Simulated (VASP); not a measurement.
The input files of a VASP run:

File KPOINTS:
```
Automatic mesh
0
Gamma
9 9 7
0 0 0
```

INCAR:
```
# general
SYSTEM = AlB2
PREC   = Accurate
ENCUT  = 520
LREAL  = .False.
LASPH  = .True.

# electronic loop
EDIFF  = 1E-6
NELM   = 100
ALGO   = Normal

# smearing
ISMEAR = 1
SIGMA  = 0.1

# functional
GGA    = PE

# ions
ISIF   = 2

# output
LWAVE  = .False.
LCHARG = .False.
```

POSCAR:
```
AlB2
1
    1.5351000000    -2.6588710000     0.0000000000
    1.5351000000     2.6588710000     0.0000000000
    0.0000000000     0.0000000000     3.3252000000
Al B
1 2
Direct
  0.0000000000   0.0000000000   0.0000000000
  0.3333330000   0.6666670000   0.5000000000
  0.6666670000   0.3333330000   0.5000000000
```

POTCAR, in this order: Al B (PBE.64 set). Program: vasp_std.

Task: Translate this PBE calculation to the unnamed code.

Result: One equivalent input (not run):
Unnamed-code input:
```yaml
crystal:
  lattice:
    - [1.5351000, -2.6588710, 0.0000000]
    - [1.5351000, 2.6588710, 0.0000000]
    - [0.0000000, 0.0000000, 3.3252000]
  atoms:
    - { symbol: Al, position: [0.0000000, 0.0000000, 0.0000000] }
    - { symbol: B, position: [0.3333330, 0.6666670, 0.5000000] }
    - { symbol: B, position: [0.6666670, 0.3333330, 0.5000000] }
kpoints:
  mp_grid: { grid: [9, 9, 7] }
hamiltonian:
  xc: pbe
  pseudopotentials: { kind: paw }
scf:
  occupations: { method: methfessel_paxton, width: 0.1 }
  max_iter: 100
output: { forces: true, stress: true, eigenvalues: true }
```
The two are equivalent in intent, not identical: each code has its own PAW files, so the cut-off isn't converted (ENCUT is set for VASP's; basis.ecutwfc is left out, and the unnamed code then takes the one that its files recommend); the unnamed code stops its SCF on the density residual and VASP on the energy change (EDIFF).

The compound is AlB2 in the AlB2 type structure. The cell was not relaxed at this level.
